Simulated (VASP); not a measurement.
Calculation: RPBE GGA, VASP's PBE PAW potentials (set 64) (plane waves; VASP).

The input files of a VASP run:

INCAR:
```
SYSTEM = AlB2
PREC = Accurate
ENCUT = 520
EDIFF = 1E-7
NELM = 100
ALGO = Normal
LREAL = .FALSE.
LASPH = .TRUE.
ISMEAR = 1
SIGMA = 0.1
GGA = RP
LWAVE = .FALSE.
LCHARG = .FALSE.
ISIF = 4
IBRION = 2
NSW = 30
EDIFFG = -0.01
```

**POSCAR**
```
AlB2
1.0
  1.5110474779  -2.6172105334   0.0000000000
  1.5110474779   2.6172105334   0.0000000000
  0.0000000000   0.0000000000   3.3130582665
Al B
1 2
Cart
  0.0000000000   0.0000000000   0.0000000000
  1.5110474779   0.8724052559   1.6565291333
  1.5110474779  -0.8724052559   1.6565291333
```

**KPOINTS**
```
Automatic mesh
0
Gamma
12 12 9
0 0 0
```

POTCAR, in this order: Al B (PBE.64 set). Program: vasp_std.

What VASP printed:

OSZICAR:
```
       N       E                     dE             d eps       ncg     rms          rms(c)
DAV:   1     0.818030398549E+01    0.81803E+01   -0.38496E+03  1568   0.864E+02
DAV:   2    -0.175404997480E+02   -0.25721E+02   -0.24308E+02  2160   0.123E+02
DAV:   3    -0.178763375847E+02   -0.33584E+00   -0.33595E+00  2008   0.174E+01
DAV:   4    -0.178771793764E+02   -0.84179E-03   -0.84179E-03  2344   0.767E-01
DAV:   5    -0.178771801734E+02   -0.79695E-06   -0.79709E-06  2088   0.158E-02    0.558E+00
DAV:   6    -0.166081253055E+02    0.12691E+01   -0.27339E+00  1752   0.960E+00    0.268E+00
DAV:   7    -0.164120046478E+02    0.19612E+00   -0.10289E+00  2016   0.589E+00    0.885E-01
DAV:   8    -0.164106056032E+02    0.13990E-02   -0.32249E-02  1728   0.162E+00    0.289E-01
DAV:   9    -0.164093256358E+02    0.12800E-02   -0.88580E-03  1800   0.555E-01    0.734E-02
DAV:  10    -0.164092925550E+02    0.33081E-04   -0.23658E-04  1872   0.131E-01    0.423E-02
DAV:  11    -0.164092935014E+02   -0.94641E-06   -0.13157E-05  2288   0.311E-02    0.488E-03
DAV:  12    -0.164092932638E+02    0.23766E-06   -0.21180E-07  1864   0.399E-03    0.142E-03
DAV:  13    -0.164092932209E+02    0.42829E-07   -0.48603E-08  1296   0.157E-03
   1 F= -.16409293E+02 E0= -.16408994E+02  d E =-.164093E+02
       N       E                     dE             d eps       ncg     rms          rms(c)
DAV:   1    -0.164093503513E+02   -0.57088E-04   -0.72830E-04  2232   0.236E-01    0.200E-02
DAV:   2    -0.164093346987E+02    0.15653E-04   -0.39572E-05  1960   0.432E-02    0.106E-02
DAV:   3    -0.164093323565E+02    0.23421E-05   -0.13411E-05  2008   0.225E-02    0.349E-03
DAV:   4    -0.164093325179E+02   -0.16140E-06   -0.45206E-07  1800   0.564E-03    0.112E-03
DAV:   5    -0.164093325625E+02   -0.44592E-07   -0.31154E-08  1088   0.123E-03
   2 F= -.16409333E+02 E0= -.16409051E+02  d E =-.393416E-04
```

**OUTCAR**
```
------------------------ aborting loop because EDIFF is reached ----------------------------------------
  FORCE on cell =-STRESS in cart. coord.  units (eV):
  Direction    XX          YY          ZZ          XY          YZ          ZX
  --------------------------------------------------------------------------------------
  Total        0.0279048      0.0279048      0.0538600      0.0000000      0.0000000      0.0000000
  in kB        1.7061348      1.7061342      3.2930712      0.0000000      0.0000000      0.0000000
  external PRESSURE =       2.2351134 kB  Pullay stress =       0.0000000 kB
  volume of cell :       26.20
      direct lattice vectors                 reciprocal lattice vectors
     1.510460210 -2.616193355 -0.000000000     0.331024940 -0.191117373 -0.000000000
     1.510460210  2.616193355  0.000000000     0.331024940  0.191117373 -0.000000000
     0.000000000 -0.000000000  3.315635008     0.000000000 -0.000000000  0.301601352
 POSITION                                       TOTAL-FORCE (eV/Angst)
 -----------------------------------------------------------------------------------
      1.51046     -2.61619     -0.00000        -0.000000      0.000000      0.000000
      1.51046      0.87207      1.65782         0.000000     -0.000000      0.000000
      1.51046     -0.87207      1.65782        -0.000000      0.000000     -0.000000
 -----------------------------------------------------------------------------------
    total drift:                                0.000000     -0.000000      0.000000
  FREE ENERGIE OF THE ION-ELECTRON SYSTEM (eV)
  ---------------------------------------------------
  free  energy   TOTEN  =       -16.4093325625 eV

  energy  without entropy=      -16.4084890791  energy(sigma->0) =      -16.40905140

 reached required accuracy - stopping structural energy minimisation
```
(Selected blocks of OUTCAR.)

### CONTCAR
```
AlB2
   1.00000000000000
     1.5104602095081323   -2.6161933548911183   -0.0000000000000000
     1.5104602095081323    2.6161933548911183    0.0000000000000000
     0.0000000000000000   -0.0000000000000000    3.3156350078451728
  Al              B
     1     2
Direct
     1.0000000000000000    0.0000000000000000    0.0000000000000000
     0.3333330000000032    0.6666669999999968    0.5000000000000000
     0.6666669999999968    0.3333330000000032    0.5000000000000000
```

The compound is AlB2 in the AlB2 type structure. This run relaxes it. Symmetry was kept, so distortions that lower it aren't found. The electron count is odd and the run is not spin-polarised, which forces a metal.
